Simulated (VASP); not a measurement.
Calculation: LDA (Ceperley-Alder, Perdew-Zunger), VASP's LDA PAW potentials (set 64) (plane waves; VASP).

Input for VASP

**KPOINTS**
```
Automatic mesh
0
gamma
 14 14 14
0 0 0
```

POSCAR:
```
Ag
1.0
  0.0000000000   2.0384030285   2.0384030285
  2.0384030285   0.0000000000   2.0384030285
  2.0384030285   2.0384030285   0.0000000000
Ag
1
Cartesian
  0.0000000000   0.0000000000   0.0000000000
```

### INCAR
```
SYSTEM = Ag
PREC = Accurate; ENCUT = 400; LREAL = F
LASPH = T
EDIFF = 1E-8; NELM = 100; ALGO = Normal
LMAXMIX = 4
ISMEAR = 1; SIGMA = 0.1
IBRION = 1; NSW = 30; ISIF = 2
EDIFFG = -0.001
LWAVE = F; LCHARG = F
```

POTCAR, in this order: Ag (LDA.64 set). Program: vasp_std.

Output of the run:

File OSZICAR:
```
       N       E                     dE             d eps       ncg     rms          rms(c)
DAV:   1     0.335696310811E+02    0.33570E+02   -0.48730E+03  2040   0.874E+02
DAV:   2    -0.377181672592E+01   -0.37341E+02   -0.35264E+02  1918   0.178E+02
DAV:   3    -0.407761222226E+01   -0.30580E+00   -0.30575E+00  2199   0.195E+01
DAV:   4    -0.407823879299E+01   -0.62657E-03   -0.62656E-03  2107   0.827E-01
DAV:   5    -0.407824312796E+01   -0.43350E-05   -0.43346E-05  2149   0.606E-02    0.558E+00
DAV:   6    -0.377770109970E+01    0.30054E+00   -0.14793E+00  1904   0.130E+01    0.348E+00
DAV:   7    -0.376680807141E+01    0.10893E-01   -0.88884E-03  2012   0.963E-01    0.194E+00
DAV:   8    -0.376226761868E+01    0.45405E-02   -0.86400E-04  1909   0.305E-01    0.628E-02
DAV:   9    -0.376227743533E+01   -0.98166E-05   -0.71208E-06  2231   0.211E-02    0.762E-03
DAV:  10    -0.376227804462E+01   -0.60929E-06   -0.16746E-06  1997   0.134E-02    0.434E-03
DAV:  11    -0.376227803321E+01    0.11409E-07   -0.31045E-08  2030   0.162E-03    0.502E-04
DAV:  12    -0.376227803476E+01   -0.15505E-08   -0.97912E-10   980   0.344E-04
   1 F= -.37622780E+01 E0= -.37622669E+01  d E =-.376228E+01
```

**OUTCAR**
```
------------------------ aborting loop because EDIFF is reached ----------------------------------------
  FORCE on cell =-STRESS in cart. coord.  units (eV):
  Direction    XX          YY          ZZ          XY          YZ          ZX
  --------------------------------------------------------------------------------------
  Total       -0.7407686     -0.7407686     -0.7407686     -0.0000000      0.0000000      0.0000000
  in kB      -70.0636905    -70.0636905    -70.0636905     -0.0000000      0.0000000      0.0000000
  external PRESSURE =     -70.0636905 kB  Pullay stress =       0.0000000 kB
  volume of cell :       16.94
      direct lattice vectors                 reciprocal lattice vectors
     0.000000000  2.038403028  2.038403028    -0.245290059  0.245290059  0.245290059
     2.038403028  0.000000000  2.038403028     0.245290059 -0.245290059  0.245290059
     2.038403028  2.038403028  0.000000000     0.245290059  0.245290059 -0.245290059
 POSITION                                       TOTAL-FORCE (eV/Angst)
 -----------------------------------------------------------------------------------
      0.00000      0.00000      0.00000         0.000000      0.000000      0.000000
 -----------------------------------------------------------------------------------
    total drift:                                0.000000      0.000000      0.000000
  FREE ENERGIE OF THE ION-ELECTRON SYSTEM (eV)
  ---------------------------------------------------
  free  energy   TOTEN  =        -3.7622780348 eV

  energy  without entropy=       -3.7622446473  energy(sigma->0) =       -3.76226691

 reached required accuracy - stopping structural energy minimisation
```
(Selected blocks of OUTCAR.)

The compound is Ag in the fcc structure. This cell is one point of a volume scan, at 1.06 of the reference volume. The start is the result of an earlier pass.
